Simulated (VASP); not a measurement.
A convergence study with VASP on MoS2 (space group R3m): a few settings are varied, all else stays as given below, so the limit is that of these other settings.

```xyz
3
Lattice="1.6001 0.9238 6.5145 -1.6001 0.9238 6.5145 0.0000 -1.8476 6.5145" Properties=species:S:1:pos:R:3 pbc="T T T"
Mo     0.0000     0.0000    19.5892
S      0.0000     0.0000     8.0702
S      0.0000     0.0000     4.9504
```

These are PBE GGA, VASP's PBE PAW potentials (set 64) (plane waves; VASP) values and carry that method's errors. The last row used: 300 eV cut-off, 15×15×15 Γ-centred mesh shifted by (0.5, 0.5, 0.5), Fermi-Dirac smearing of 0.010 eV, potentials Mo_sv S.

Gaps are read on the run's mesh, which can miss a band edge.

```csv
setting,E (eV/atom),pressure (GPa),largest force (eV/Å),gap on the mesh (eV),irreducible k-points
2×2×2 mesh,-6.9871,1.20,1.760,1.635,2
3×3×3 mesh,-7.2712,-1.12,1.446,1.084,6
4×4×4 mesh,-7.2830,-1.27,1.432,1.391,10
5×5×5 mesh,-7.2650,-0.91,1.443,1.207,19
6×6×6 mesh,-7.2649,-0.93,1.439,1.070,28
7×7×7 mesh,-7.2653,-0.93,1.441,1.206,44
8×8×8 mesh,-7.2651,-0.93,1.441,1.214,60
9×9×9 mesh,-7.2651,-0.93,1.441,1.043,85
10×10×10 mesh,-7.2652,-0.93,1.441,1.173,110
11×11×11 mesh,-7.2652,-0.93,1.441,1.120,146
13×13×13 mesh,-7.2652,-0.93,1.441,1.117,231
14×14×14 mesh,-7.2652,-0.93,1.441,1.113,280
15×15×15 mesh,-7.2652,-0.93,1.441,1.043,344
```

The energy, pressure and largest force settle, but the gap on the mesh doesn't: from 9×9×9 on it still jumps between 1.043 and 1.173 eV, depending on how near the k-points fall to the band edges.

Left out are rungs that failed or repeat a setting and relaxations that didn't move; long series are thinned to 24 rows.

The structure comes from a computed database's MoS2 entry (space group no. 160); how it stands against other phases isn't given here. The Mo atoms sit slightly off the mid-plane between their two sulfur layers, so this isn't the equilibrium structure and large forces remain on the atoms.
